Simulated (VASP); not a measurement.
A convergence study with VASP on Ir (fcc): one setting is varied, all else stays as given below, so the limit is that of these other settings.

```
CELL_PARAMETERS angstrom
      0.00000     1.92000     1.92000
      1.92000     0.00000     1.92000
      1.92000     1.92000     0.00000
ATOMIC_POSITIONS crystal
  Ir 0.00000 0.00000 0.00000
```

Level of theory: PBEsol GGA, VASP's PBE PAW potentials (set 64) (plane waves; VASP). The tightest run used: 550 eV cut-off, 26×26×26 Γ-centred mesh, first-order Methfessel-Paxton smearing of 0.10 eV, potentials Ir.

| setting | E (eV/atom) | pressure (GPa) | irreducible k-points |
|---|---|---|---|
| 1×1×1 mesh | -18.6406 | -58.67 | 1 |
| 2×2×2 mesh | -4.9109 | 76.94 | 3 |
| 3×3×3 mesh | -8.5052 | 23.65 | 4 |
| 4×4×4 mesh | -10.3151 | -11.81 | 8 |
| 5×5×5 mesh | -9.5676 | 2.36 | 10 |
| 6×6×6 mesh | -9.7550 | -1.14 | 16 |
| 7×7×7 mesh | -9.8947 | -3.07 | 20 |
| 8×8×8 mesh | -9.7418 | -0.53 | 29 |

Problem. These are the cheaper rows. Estimate the results at 26×26×26 mesh, and how far the last row shown lies from them.

Solution. 
```tsv
quantity	tightest run	last row shown is off by
E (eV/atom)	-9.8208	0.0790
pressure (GPa)	-1.95	1.43
```

The compound is Ir in the fcc structure. The cell was not relaxed at this level.
